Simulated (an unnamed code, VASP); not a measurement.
# Cross-check of InGaAsP (InP/GaAs(110) interface) between VASP and the unnamed code, part 2 of 2

Aim: how closely do two programs agree when they are given the same cell, functional and k mesh? Of the first pair: The structure shown is the start of the unnamed-code relaxation below; VASP solves that cell, so the two are compared at the walk's first step.

VASP 6.6.1 and the unnamed code.

So far. Step 3 (VASP: single point, PBEsol, start cell, pair 1): The run ends at a pressure of -1.54 GPa, with forces up to 1.1 eV/Å.

### Step 6. VASP: single point, PBEsol, cell relaxed in part, pair 2

Level of this step: PBEsol; plane waves and PAW (In_d, P, Ga_d, As) (VASP).

The same cell, functional, mesh and smearing now go to VASP, with its own data sets.

The input, INCAR:

```
SYSTEM = InGaAsP
PREC = Accurate
ENCUT = 500
EDIFF = 1E-06
NELM = 120
ISMEAR = -1
SIGMA = 0.01
LREAL = Auto
ALGO = Normal
GGA = PS
NBANDS = 168
LORBIT = 11
LWAVE = .FALSE.
LCHARG = .FALSE.
ISIF = 2
LASPH = .TRUE.
GGA_COMPAT = .FALSE.
EFERMI = MIDGAP
KPAR = 4
```

The input, POSCAR:

```
InGaAsP
1.0
    4.1500096988      0.0000000000      0.0000000000
    0.0000000000      5.8690000000      0.0000000000
    0.0000000000      0.0000000000     32.3536367016
In P Ga As
8 8 8 8
Direct
    0.0000000000      0.9882000572      0.9997760494
    0.5000000000      0.4846985412      0.0634090477
    0.0000000000      0.9842225397      0.1288040588
    0.5000000000      0.4842849269      0.1923506445
    0.0000000000      0.9842849269      0.2573846288
    0.5000000000      0.4842225397      0.3209312145
    0.0000000000      0.9846985412      0.3863262256
    0.5000000000      0.4882000572      0.4499592239
    0.5000000000      0.7336037423      0.9986120098
    0.0000000000      0.2335937936      0.0645519297
    0.5000000000      0.7335557302      0.1279720946
    0.0000000000      0.2337895593      0.1930349710
    0.5000000000      0.7337895593      0.2567003023
    0.0000000000      0.2335557302      0.3217631787
    0.5000000000      0.7335937936      0.3851833436
    0.0000000000      0.2336037423      0.4511232635
    0.0000000000      0.0097430359      0.5119611024
    0.5000000000      0.5122518860      0.5734470335
    0.0000000000      0.0125475062      0.6332888086
    0.5000000000      0.5124976005      0.6947643601
    0.0000000000      0.0124976005      0.7549709132
    0.5000000000      0.5125475062      0.8164464647
    0.0000000000      0.0122518860      0.8762882398
    0.5000000000      0.5097430359      0.9377741710
    0.5000000000      0.7708065926      0.5133967708
    0.0000000000      0.2691315704      0.5724112965
    0.5000000000      0.7686259347      0.6340367439
    0.0000000000      0.2684469832      0.6941748963
    0.5000000000      0.7684469832      0.7555603771
    0.0000000000      0.2686259347      0.8156985294
    0.5000000000      0.7691315704      0.8773239768
    0.0000000000      0.2708065926      0.9363385025
```

The input, KPOINTS:

```
Automatic mesh
0
Gamma
8 6 1
0 0 0
```

Potentials, in the order of the species: In_d, P, Ga_d and As (PBE family, release 64).

Run with:

```bash
mpirun -np 4 vasp_std
```

Output:

```text
[banner, memory and clock lines left out]
running    4 mpi-ranks, on    1 nodes
[...]
[... a notice as in an earlier step ...]

 LDA part: xc-table for (Slater+PW92), standard interpolation
 POSCAR, INCAR and KPOINTS ok, starting setup
[...]
entering main loop
       N       E                     dE             d eps       ncg     rms          rms(c)
DAV:   1     0.350785926377E+04    0.35079E+04   -0.11493E+05  6760   0.214E+03
DAV:   2     0.711456122287E+03   -0.27964E+04   -0.27216E+04  6720   0.635E+02
DAV:   3    -0.410881640383E+02   -0.75254E+03   -0.70850E+03  7832   0.264E+02
DAV:   4    -0.142713362082E+03   -0.10163E+03   -0.98018E+02  8264   0.874E+01
[...]
DAV:  15    -0.145654047611E+03   -0.39748E-05   -0.51870E-05  8280   0.533E-02    0.125E-02
DAV:  16    -0.145654049554E+03   -0.19434E-05   -0.22783E-05  8456   0.233E-02    0.416E-03
DAV:  17    -0.145654049854E+03   -0.29961E-06   -0.55777E-06  5208   0.132E-02
   1 F= -.14565405E+03 E0= -.14565405E+03  d E =-.179915E-05
```

Parts of OUTCAR (step 6):

```text
  Total      -12.4206961    -10.1271051      0.2899679      0.0000000      0.0000000      0.0000000
  in kB      -25.2534194    -20.5901530      0.5895547      0.0000000      0.0000000      0.0000000
  external PRESSURE =     -15.0846726 kB  Pullay stress =       0.0000000 kB

 POSITION                                       TOTAL-FORCE (eV/Angst)
 -----------------------------------------------------------------------------------
      0.00000      5.79975     32.34639         0.000000      0.001258      0.009073
      2.07500      2.84470      2.05151         0.000000     -0.000103      0.009434
      0.00000      5.77640      4.16728         0.000000      0.004169     -0.001836
      2.07500      2.84227      6.22324         0.000000      0.000316      0.008826
      0.00000      5.77677      8.32733         0.000000      0.000316     -0.008826
      2.07500      2.84190     10.38329         0.000000      0.004169      0.001836
      0.00000      5.77920     12.49906         0.000000     -0.000103     -0.009434
      2.07500      2.86525     14.55782         0.000000      0.001258     -0.009073
      2.07500      4.30552     32.30873         0.000000     -0.005868     -0.008582
      0.00000      1.37096      2.08849         0.000000     -0.003524      0.000158
      2.07500      4.30524      4.14036         0.000000     -0.003573      0.000004
      0.00000      1.37211      6.24538         0.000000     -0.003080      0.003354
      2.07500      4.30661      8.30519         0.000000     -0.003080     -0.003354
      0.00000      1.37074     10.41021         0.000000     -0.003573     -0.000004
[...]
-----------------------------------------------------------------------------------
    total drift:                                0.000000     -0.022986      0.000041

  FREE ENERGIE OF THE ION-ELECTRON SYSTEM (eV)
  ---------------------------------------------------
  free  energy   TOTEN  =      -145.6540498540 eV

  energy  without entropy=     -145.6540480548  energy(sigma->0) =     -145.65404895

[... 1 part as in an earlier step ...]

[... 2 further parts left out ...]
[key lines of the parts left out:]
E-fermi :   4.3742
```

The run ends at a pressure of -1.51 GPa, with forces up to 0.015 eV/Å.

### Step 7. Differences

What differs besides the data sets and the points named for the pairs above, as far as they apply: the data sets hold 368 valence electrons in the unnamed code (on its default PAW (the set named soft_2) files) and 288 in VASP; the cutoff is 420 eV in the unnamed code and 500 eV in VASP (PREC = Accurate, projectors in real space). Total energies have different zeros and are not compared.

Both answers:

```csv
quantity,unnamed code,VASP,difference
pressure (GPa),-1.56,-1.51,-0.06
gap on the k mesh (eV),0.166,0.170,-0.004
```

The largest component of a force difference here is 11 meV/Å. A gap on the mesh is an upper bound, since the band edges may lie between its points.

### Step 8. Results

```yaml
r_m_s_force_difference_single_point_pbesol_start_cell_pair_1: 1.3 % of the r.m.s. force
difference_in_gap_on_the_k_mesh_single_point_pbesol_cell_relaxed_in_part_pair_2: -0.0041 eV
```

In words: The r.m.s. force difference is 1.3 % of the r.m.s. force (single point, PBEsol, start cell, pair 1), within the 3 % picked in this series as the mark of a large difference. The data sets hold unlike numbers of valence electrons (368 in the unnamed code and 288 in VASP), so part of the differences may come from the potentials. How closely two codes agree says nothing of how well the functional describes the real material.

[Lines on the potential files, build, host, timing and source positions are cut from VASP's logs without a mark.]

[Logs are printed without paths, hosts, clocks, repeated set-up lines and the standing remarks that a program may print on its own settings, such as how far it seeks lower states.]

[Hosts, paths, dates, database ids (printed as entryN), source tags and the programs' standing remarks are cut or masked in the printed files.]

[VASP runs that did not converge can be left out without a line of their own.]
